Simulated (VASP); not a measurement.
# TlB (F-43m) in VASP: notebook

Runs on TlB. Level: PBE. Tasks: relaxation of cell and atoms.

Program: VASP 6.6.1. These are calculated values, not measurements. Logs are shortened: lines on timing, memory, paths and dates and some standing lists are left out, and cuts for length are marked.

## (1) Starting point

The structure is cubic, space group F-43m (No. 216). The conventional cell has a = 5.825 Å, b = 5.825 Å, c = 5.825 Å, α = 90.00°, β = 90.00°, γ = 90.00°. Tl (site symmetry -43m) has 4 B at 2.52 Å as nearest neighbours. Around B (site symmetry -43m) lie 4 Tl at 2.52 Å.

The cell was built by a generator and needn't be a form met in nature.

## (2) Relaxation of cell and atoms, PBE, target pressure 2 GPa, at which the enthalpy is minimised

INCAR

```
SYSTEM = TlB
PREC = Accurate
ENCUT = 600
EDIFF = 1E-6
ISMEAR = -1
SIGMA = 0.05
LREAL = .FALSE.
LASPH = .TRUE.
NELM = 60
ALGO = Normal
ISIF = 3
LWAVE = .FALSE.
LCHARG = .FALSE.
GGA = PE
IBRION = 2
NSW = 60
EDIFFG = -0.02
PSTRESS = 20
```

KPOINTS

```
Automatic mesh
0
G
  8 8 8
  0 0 0
```

POSCAR

```
TlB
1.0
    0.0000000000      2.9122838200      2.9122838200
    2.9122838200      0.0000000000      2.9122838200
    2.9122838200      2.9122838200      0.0000000000
Tl B
1 1
Direct
    0.7500000000      0.7500000000      0.7500000000
    0.0000000000      0.0000000000      0.0000000000
```

Potentials or basis: VASP PAW PBE potentials, release 64 (Tl_d, B).

On the command line:

```bash
$ cat potpaw_PBE.64/Tl_d/POTCAR potpaw_PBE.64/B/POTCAR > POTCAR
$ mpirun -np 1 vasp_std > vasp.out
```

OUTCAR:

```text
SYSTEM = TlB
   PREC = Accurate
   ENCUT = 600
   EDIFF = 1E-6
   ISMEAR = -1
   LREAL = .FALSE.
   LASPH = .TRUE.
   NELM = 60
   ISIF = 3
   GGA = PE
   IBRION = 2
   NSW = 60
   EDIFFG = -0.02
   PSTRESS = 20

 ion  position               nearest neighbor table
   1  0.750  0.750  0.750-   2 2.52   2 2.52   2 2.52   2 2.52
   2  0.000  0.000  0.000-   1 2.52   1 2.52   1 2.52   1 2.52

  LATTYP: Found a face centered cubic cell.
 ALAT       =     5.8245676400

  Lattice vectors:

 A1 = (   0.0000000000,   2.9122838200,   2.9122838200)
 A2 = (   2.9122838200,   0.0000000000,   2.9122838200)
 A3 = (   2.9122838200,   2.9122838200,   0.0000000000)

Analysis of symmetry for initial positions (statically):
=====================================================================
 Subroutine PRICEL returns:
 Original cell was already a primitive cell.

 Routine SETGRP: Setting up the symmetry group for a
 face centered cubic supercell.

 Subroutine GETGRP returns: Found 24 space group operations
 (whereof 24 operations were pure point group operations)
 out of a pool of 48 trial point group operations.

The static configuration has the point symmetry T_d .

Analysis of symmetry for dynamics (positions and initial velocities):
=====================================================================
 Subroutine PRICEL returns:
 Original cell was already a primitive cell.

 Routine SETGRP: Setting up the symmetry group for a
 face centered cubic supercell.

 Subroutine GETGRP returns: Found 24 space group operations
 (whereof 24 operations were pure point group operations)
 out of a pool of 48 trial point group operations.

The dynamic configuration has the point symmetry T_d .

 Subroutine INISYM returns: Found 24 space group operations
 (whereof 24 operations are pure point group operations),
 and found     1 'primitive' translations

----------------------------------------------------------------------------------------

                                     Primitive cell

  volume of cell :      49.4005

  direct lattice vectors                    reciprocal lattice vectors
     0.000000000  2.912283820  2.912283820    -0.171686563  0.171686563  0.171686563
     2.912283820  0.000000000  2.912283820     0.171686563 -0.171686563  0.171686563
     2.912283820  2.912283820  0.000000000     0.171686563  0.171686563 -0.171686563

  length of vectors
     4.118591276  4.118591276  4.118591276     0.297369850  0.297369850  0.297369850

  position of ions in fractional coordinates (direct lattice)
     0.750000000  0.750000000  0.750000000
     0.000000000  0.000000000  0.000000000

  ion indices of the primitive-cell ions
   primitive index   ion index
                 1           1
                 2           2

----------------------------------------------------------------------------------------

 KPOINTS: Automatic mesh

Automatic generation of k-mesh.
 Grid dimensions read from file:
 generate k-points for:    8    8    8

 Generating k-lattice:

  Cartesian coordinates                     Fractional coordinates (reciprocal lattice)
    -0.021460820  0.021460820  0.021460820     0.125000000  0.000000000  0.000000000
     0.021460820 -0.021460820  0.021460820     0.000000000  0.125000000  0.000000000
     0.021460820  0.021460820 -0.021460820     0.000000000  0.000000000  0.125000000

  Length of vectors
     0.037171231  0.037171231  0.037171231

  Shift w.r.t. Gamma in fractional coordinates (k-lattice)
     0.000000000  0.000000000  0.000000000

 Subroutine IBZKPT returns following result:
 ===========================================

 Found     29 irreducible k-points:

 Following reciprocal coordinates:
            Coordinates               Weight
  0.000000  0.000000  0.000000      1.000000
  0.125000  0.000000  0.000000      8.000000
  0.250000  0.000000  0.000000      8.000000
  0.375000  0.000000  0.000000      8.000000
  0.500000  0.000000  0.000000      4.000000
  0.125000  0.125000  0.000000      6.000000
[... 16 lines left out ...]
  0.500000  0.250000  0.125000     48.000000
 -0.375000  0.250000  0.125000     24.000000
 [... further k-points ...]
   k-points           NKPTS =     29   k-points in BZ     NKDIM =     29   number of bands    NBANDS=     12
   number of dos      NEDOS =    301   number of ions     NIONS =      2
   total plane-waves  NPLWV =  46656
   dimension x,y,z NGX =    36 NGY =   36 NGZ =   36
   dimension x,y,z NGXF=    72 NGYF=   72 NGZF=   72
   ions per type =               1   1
   NGX,Y,Z   is equivalent  to a cutoff of  14.53, 14.53, 14.53 a.u.
   NGXF,Y,Z  is equivalent  to a cutoff of  29.06, 29.06, 29.06 a.u.
 SYSTEM =  TlB
   PREC   = accura    normal or accurate (medium, high low for compatibility)
   ISTART =      0    job   : 0-new  1-cont  2-samecut
   ICHARG =      2    charge: 1-file 2-atom 10-const
   ISPIN  =      1    spin polarized calculation?
   LNONCOLLINEAR =      F non collinear calculations
   LSORBIT =      F    spin-orbit coupling
   LASPH  =      T    aspherical Exc in radial PAW
   ENCUT  =  600.0 eV  44.10 Ry    6.64 a.u.   8.23  8.23  8.23*2*pi/ulx,y,z
   NELM   =     60;   NELMIN=  2; NELMDL= -5     # of ELM steps
   EDIFF  = 0.1E-05   stopping-criterion for ELM
   LREAL  =      F    real-space projection
   EDIFFG = -.2E-01   stopping-criterion for IOM
   NSW    =     60    number of steps for IOM
   IBRION =      2    ionic relax: 0-MD 1-quasi-New 2-CG
   NFREE  =      1    steps in history (QN), initial steepest desc. (CG)
   ISIF   =      3    stress and relaxation
   ISYM   =      2    0-nonsym 1-usesym 2-fastsym
   POTIM  = 0.5000    time-step for ionic-motion
   TEBEG  =    0.0;   TEEND  =   0.0 temperature during run
   PSTRESS=   20.0 pullay stress
   NELECT =      16.0000    total number of electrons
   NUPDOWN=      -1.0000    fix difference up-down
   EMIN   =  10.00;   EMAX   =-10.00  energy-range for DOS
   EFERMI =   0.00;   METHOD = LEGACY
   ISMEAR =    -1;   SIGMA  =   0.05  broadening in eV -4-tet -1-fermi 0-gaus
   EFERMI_NEDOS =   21; number of points for ismear=-14 and -15
   IALGO  =     38    algorithm
   IMIX   =      4    mixing-type and parameters
     AMIX     =   0.40;   BMIX     =  1.00
     AMIX_MAG =   1.60;   BMIX_MAG =  1.00
  volume/ion in A,a.u.               =      24.70       166.69
  Fermi-wavevector in a.u.,A,eV,Ry     =   1.124271  2.124565 17.197573  1.263986
  Thomas-Fermi vector in A             =   2.260942
   LORBIT       =      0    0 simple, 1 ext, 2 COOP (PROOUT), +10 PAW based schemes
   GGA     = PE    functional components
   LHFCALC =     F    Hartree Fock is set to
   AEXX    =    0.0000 exact exchange contribution
   IVDW    =     0    specifies the selected vdW correction
   LEPSILON=     F    determine dielectric tensor
   LRPA    =     F    only Hartree local field effects (RPA)
 conjugate gradient relaxation of ions
 non-spin polarized calculation
  energy-cutoff  :      600.00
  volume of cell :       49.40
 maximum number of plane-waves:      1676
 NGX is ok and might be reduce to    36
   NGX = 17   NGY = 17   NGZ = 17

--------------------------------------- Ionic step        1  -------------------------------------------

 number of electron      16.0000000 magnetization

 Free energy of the ion-electron system (eV)
  ---------------------------------------------------
  ext. energy  EPLUGINS =         0.00000000
  ---------------------------------------------------
  free energy    TOTEN  =        -5.74312381 eV

  energy without entropy =       -5.73088636  energy(sigma->0) =       -5.73700509

 E-fermi :   3.0516     XC(G=0):  -9.0148

 val. band max:        2.9598057831   @ k =  -0.3750   0.1250   0.0000
 cond. band min:       3.0934721121   @ k =   0.5000   0.1250   0.0000
 fundamental gap:      0.1336663290
 Fermi energy:         3.0516330215

 k-point     1 :       0.0000    0.0000    0.0000
  band No.  band energies     occupation
      1      -7.9547      2.00000
      2      -7.9547      2.00000
      3      -7.9547      2.00000
      4      -7.7260      2.00000
      5      -7.7260      2.00000
      6      -6.2901      2.00000
      7       5.0682      0.00000
      8       5.1126      0.00000
      9       5.1126      0.00000
     10       5.1126      0.00000
     11       9.1754      0.00000
     12       9.1754      0.00000

 k-point     2 :       0.1250    0.0000    0.0000
  band No.  band energies     occupation
      1      -7.9728      2.00000
      2      -7.9401      2.00000
      3      -7.9401      2.00000
      4      -7.7264      2.00000
      5      -7.7264      2.00000
      6      -6.0835      2.00000
      7       3.4730      0.00044
      8       4.9041      0.00000
      9       4.9041      0.00000
     10       5.9580      0.00000
     11       8.8893      0.00000
     12       9.4371      0.00000
[... 397 lines left out ...]
  FREE ENERGIE OF THE ION-ELECTRON SYSTEM (eV)
  ---------------------------------------------------
  free  energy   TOTEN  =        -5.9377072213 eV

  energy  without entropy=       -5.9256681599  energy(sigma->0) =       -5.93168769

  enthalpy is  TOTEN    =        -5.4296721446 eV   P V=        0.5080350767

--------------------------------------- Ionic step        3  -------------------------------------------

 number of electron      16.0000001 magnetization

 Free energy of the ion-electron system (eV)
  ---------------------------------------------------
  ext. energy  EPLUGINS =         0.00000000
  ---------------------------------------------------
  free energy    TOTEN  =        -5.93119473 eV

  energy without entropy =       -5.91857968  energy(sigma->0) =       -5.92488721

 E-fermi :   4.8588     XC(G=0):  -9.9824

 val. band max:        4.8471998797   @ k =  -0.1250   0.1250   0.0000
 cond. band min:       4.8706145559   @ k =   0.5000   0.2500   0.0000
 fundamental gap:      0.0234146762
 Fermi energy:         4.8588284096

 k-point     1 :       0.0000    0.0000    0.0000
  band No.  band energies     occupation
      1      -6.5473      2.00000
      2      -6.5473      2.00000
      3      -6.5473      2.00000
      4      -6.1350      2.00000
      5      -6.1350      2.00000
      6      -5.7777      2.00000
      7       7.4595      0.00000
      8       7.4595      0.00000
      9       7.4595      0.00000
     10       8.4958      0.00000
     11      11.8694      0.00000
     12      11.8694      0.00000

 k-point     2 :       0.1250    0.0000    0.0000
  band No.  band energies     occupation
      1      -6.5958      2.00000
      2      -6.5209      2.00000
      3      -6.5209      2.00000
      4      -6.1366      2.00000
      5      -6.1366      2.00000
      6      -5.5012      2.00000
      7       5.9399      0.00000
      8       7.1793      0.00000
      9       7.1793      0.00000
     10       9.0587      0.00000
     11      11.5456      0.00000
     12      12.1999      0.00000
[... 352 lines left out ...]
 POSITION                                       TOTAL-FORCE (eV/Angst)
 -----------------------------------------------------------------------------------
      4.06762      4.06762      4.06762        -0.000000     -0.000000      0.000000
      0.00000      0.00000      0.00000         0.000000      0.000000     -0.000000
 -----------------------------------------------------------------------------------
    total drift:                               -0.000000     -0.000000     -0.000000

  FREE ENERGIE OF THE ION-ELECTRON SYSTEM (eV)
  ---------------------------------------------------
  free  energy   TOTEN  =        -5.9311947313 eV

  energy  without entropy=       -5.9185796844  energy(sigma->0) =       -5.92488721

  enthalpy is  TOTEN    =        -5.4333451692 eV   P V=        0.4978495621

 reached required accuracy - stopping structural energy minimisation
```

Run time: 30 s. Hardware: 1 thread of Intel Xeon 6975P-C (Granite Rapids), shared host; peak memory 0.22 GiB.

What came out:

- Free energy: -5.9312 eV
- Relaxed volume: 19.94 Å³/atom
- Relaxed cell: a = 3.835 Å, b = 3.835 Å, c = 3.835 Å, α = 60.00°, β = 60.00°, γ = 60.00°
- Space group after relaxing (to 0.05 Å): F-43m (No. 216)
- Energy change on relaxing (the enthalpy is what falls): -94.0 meV/atom
- Ionic steps: 3
- Pressure after relaxing: 1.9 GPa
- Band gap on the k mesh: none (metal or under the smearing width)

Step by step:
| step | energy change (eV) | largest force (eV/Å) | pressure (GPa) | volume (Å³) |
| --- | --- | --- | --- | --- |
| 1 | 0.0000 | 0.0000 | -6.41 | 49.40 |
| 2 | -0.1946 | 0.0000 | 0.70 | 40.70 |
| 3 | -0.1881 | 0.0000 | 1.86 | 39.88 |

Final structure:
```
Tl B
1.0
     0.00000    2.71175    2.71175
     2.71175    0.00000    2.71175
     2.71175    2.71175    0.00000
Tl B
1 1
Direct
  0.75000 0.75000 0.75000
  0.00000 0.00000 0.00000
```

Levels at points of the mesh, in eV from the Fermi level:
| k point | band 5 | band 6 | band 7 | band 8 | band 9 | band 10 | band 11 | band 12 |
| --- | --- | --- | --- | --- | --- | --- | --- | --- |
| (0.00, 0.00, 0.00) | -10.99 | -10.64 | 2.60 | 2.60 | 2.60 | 3.64 | 7.01 | 7.01 |
| (0.50, 0.00, 0.00) | -10.92 | -7.42 | -5.16 | 1.11 | 1.11 | 4.02 | 7.94 | 7.94 |
| (0.50, 0.50, 0.00) | -10.87 | -5.84 | -5.46 | -0.86 | -0.86 | 4.15 | 4.36 | 10.27 |

Caveat: the cell is relaxed towards a set pressure, so the enthalpy falls and the energy may rise; the volume moved by over 15 % at a fixed basis, so the end points are rough. The run has no spin-orbit coupling, so splittings on Tl are missing.

## (3) Relaxation of cell and atoms, PBE, target pressure 5 GPa, at which the enthalpy is minimised

Changes to INCAR since step 2:

```diff
@@ -17,2 +17,2 @@
 EDIFFG = -0.02
-PSTRESS = 20
+PSTRESS = 50
```

KPOINTS is that of step 2.

POSCAR is that of step 2.

Potentials or basis: VASP PAW PBE potentials, release 64 (Tl_d, B).

On the command line:

```bash
$ cat potpaw_PBE.64/Tl_d/POTCAR potpaw_PBE.64/B/POTCAR > POTCAR
$ mpirun -np 1 vasp_std > vasp.out
```

OUTCAR:

```text
SYSTEM = TlB
   PREC = Accurate
   ENCUT = 600
   EDIFF = 1E-6
   ISMEAR = -1
   LREAL = .FALSE.
   LASPH = .TRUE.
   NELM = 60
   ISIF = 3
   GGA = PE
   IBRION = 2
   NSW = 60
   EDIFFG = -0.02
   PSTRESS = 50

 ion  position               nearest neighbor table
   1  0.750  0.750  0.750-   2 2.52   2 2.52   2 2.52   2 2.52
   2  0.000  0.000  0.000-   1 2.52   1 2.52   1 2.52   1 2.52

  LATTYP: Found a face centered cubic cell.
 ALAT       =     5.8245676400

  Lattice vectors:

 A1 = (   0.0000000000,   2.9122838200,   2.9122838200)
 A2 = (   2.9122838200,   0.0000000000,   2.9122838200)
 A3 = (   2.9122838200,   2.9122838200,   0.0000000000)

Analysis of symmetry for initial positions (statically):
=====================================================================
 Subroutine PRICEL returns:
 Original cell was already a primitive cell.

[... 184 lines left out ...]
      3      -7.9547      2.00000
      4      -7.7260      2.00000
      5      -7.7260      2.00000
      6      -6.2901      2.00000
      7       5.0682      0.00000
      8       5.1126      0.00000
      9       5.1126      0.00000
     10       5.1126      0.00000
     11       9.1754      0.00000
     12       9.1754      0.00000
[... 420 lines left out ...]
--------------------------------------- Ionic step        3  -------------------------------------------

 number of electron      15.9999999 magnetization

 Free energy of the ion-electron system (eV)
  ---------------------------------------------------
  ext. energy  EPLUGINS =         0.00000000
  ---------------------------------------------------
  free energy    TOTEN  =        -5.89410117 eV

  energy without entropy =       -5.88197711  energy(sigma->0) =       -5.88803914

 E-fermi :   5.3091     XC(G=0): -10.1977

 val. band max:        5.2900377806   @ k =   0.5000   0.2500   0.0000
 cond. band min:       5.3444067776   @ k =   0.3750   0.2500   0.0000
 fundamental gap:      0.0543689969
 Fermi energy:         5.3090656770

 k-point     1 :       0.0000    0.0000    0.0000
  band No.  band energies     occupation
      1      -6.2299      2.00000
      2      -6.2299      2.00000
      3      -6.2299      2.00000
      4      -5.7663      2.00000
      5      -5.7663      2.00000
      6      -5.6490      2.00000
      7       8.0362      0.00000
      8       8.0362      0.00000
      9       8.0362      0.00000
     10       9.2643      0.00000
     11      12.5115      0.00000
     12      12.5115      0.00000
[... 378 lines left out ...]
  energy  without entropy=       -5.8819771125  energy(sigma->0) =       -5.88803914

  enthalpy is  TOTEN    =        -4.7047971566 eV   P V=        1.1893040160

 reached required accuracy - stopping structural energy minimisation
```

CONTCAR:

```text
TlB
   1.00000000000000
    -0.0000000000000000    2.6709626966861295    2.6709626966861295
     2.6709626966861295    0.0000000000000000    2.6709626966861295
     2.6709626966861295    2.6709626966861295   -0.0000000000000000
  Tl              B
     1     1
Direct
     0.7500000000000000    0.7500000000000000    0.7500000000000000
     0.0000000000000000    0.0000000000000000    0.0000000000000000

  0.00000000E+00  0.00000000E+00  0.00000000E+00
  0.00000000E+00  0.00000000E+00  0.00000000E+00
```

Wall time 50 s (1 thread of Intel Xeon 6975P-C (Granite Rapids), shared host); peak memory 0.21 GiB.

What came out:

```
Free energy                                            : -5.8941 eV
Relaxed volume                                         : 19.05 Å³/atom
Relaxed cell                                           : a = 3.777 Å, b = 3.777 Å, c = 3.777 Å, α = 60.00°, β = 60.00°, γ = 60.00°
Space group after relaxing (to 0.05 Å)                 : F-43m (No. 216)
Energy change on relaxing (the enthalpy is what falls) : -75.5 meV/atom
Ionic steps                                            : 3
Pressure after relaxing                                : 5.0 GPa
Band gap on the k mesh                                 : none (metal or under the smearing width)
```

The path:
| step | energy change (eV) | largest force (eV/Å) | pressure (GPa) | volume (Å³) |
| --- | --- | --- | --- | --- |
| 1 | 0.0000 | 0.0000 | -6.41 | 49.40 |
| 2 | -0.1428 | 0.0000 | 5.53 | 37.86 |
| 3 | -0.1510 | 0.0000 | 4.99 | 38.11 |

Final structure:
```
CELL_PARAMETERS angstrom
0.00000 2.67096 2.67096
2.67096 0.00000 2.67096
2.67096 2.67096 0.00000
ATOMIC_POSITIONS crystal
Tl 0.75000 0.75000 0.75000
B 0.00000 0.00000 0.00000
```

Caveat: the cell is relaxed towards a set pressure, so the enthalpy falls and the energy may rise; the volume moved by over 15 % at a fixed basis, so the end points are rough.

[end of part 1 of 3]
